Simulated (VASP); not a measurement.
The input files of a VASP run:

**POSCAR**
```
GaN
1
    1.5950000000    -2.7626210000     0.0000000000
    1.5950000000     2.7626210000     0.0000000000
    0.0000000000     0.0000000000     5.1900000000
Ga N
2 2
Direct
  0.6666670000   0.3333330000   0.5000000000
  0.3333330000   0.6666670000   0.0000000000
  0.6666670000   0.3333330000   0.8770000000
  0.3333330000   0.6666670000   0.3770000000
```

**INCAR**
```
SYSTEM = GaN
PREC = Accurate
ENCUT = 520
EDIFF = 1E-6
NELM = 100
ALGO = Normal
LREAL = .FALSE.
LASPH = .TRUE.
ISMEAR = 0
SIGMA = 0.05
GGA = PE
LMAXMIX = 4
LWAVE = .FALSE.
LCHARG = .FALSE.
ISIF = 2
```

**KPOINTS**
```
Automatic mesh
0
Monkhorst-Pack
7 6 2
0 0 0
```

POTCAR, in this order: Ga_d N (PBE.64 set). Program: vasp_std.

Problem. One choice in this input is risky. Which, and does it do harm here?

Solution. The risk: the mesh has unequal divisions along equivalent axes and breaks the lattice's symmetry. Here it does little harm to the energy and pressure: the run (PBE GGA, plane waves, VASP's PBE PAW potentials (set 64)) converges to nearly the same values as with a Γ-centred 7×7×4 mesh. It does harm the band gap read from the mesh: the uneven mesh misses Γ, where the band edges lie, and gives 3.66 eV instead of 1.91 eV.
**OSZICAR**
```
       N       E                     dE             d eps       ncg     rms          rms(c)
DAV:   1     0.276665362674E+03    0.27667E+03   -0.18628E+04   968   0.304E+03
DAV:   2     0.552857867729E+01   -0.27114E+03   -0.26186E+03  1042   0.529E+02
DAV:   3    -0.270248981434E+02   -0.32553E+02   -0.32319E+02  1056   0.153E+02
DAV:   4    -0.283021028093E+02   -0.12772E+01   -0.12737E+01  1268   0.322E+01
DAV:   5    -0.283217839037E+02   -0.19681E-01   -0.19673E-01  1026   0.376E+00    0.109E+01
DAV:   6    -0.242053303318E+02    0.41165E+01   -0.15258E+01  1684   0.579E+01    0.311E+00
DAV:   7    -0.243295524325E+02   -0.12422E+00   -0.17427E+00  1044   0.111E+01    0.271E+00
DAV:   8    -0.243284457510E+02    0.11067E-02   -0.27782E-01  1508   0.836E+00    0.849E-01
DAV:   9    -0.243060863826E+02    0.22359E-01   -0.11356E-01  1678   0.579E+00    0.328E-01
DAV:  10    -0.243070412672E+02   -0.95488E-03   -0.58412E-03  1072   0.847E-01    0.136E-01
DAV:  11    -0.243069858249E+02    0.55442E-04   -0.13868E-03  1394   0.717E-01    0.214E-02
DAV:  12    -0.243070013945E+02   -0.15570E-04   -0.17592E-04  1042   0.102E-01    0.145E-02
DAV:  13    -0.243070000655E+02    0.13290E-05   -0.24874E-05  1324   0.109E-01    0.361E-03
DAV:  14    -0.243070006162E+02   -0.55076E-06   -0.46220E-06  1044   0.212E-02
   1 F= -.24307001E+02 E0= -.24307001E+02  d E =-.268500E-14
```

The compound is GaN in the wurtzite structure. The cell was not relaxed at this level.
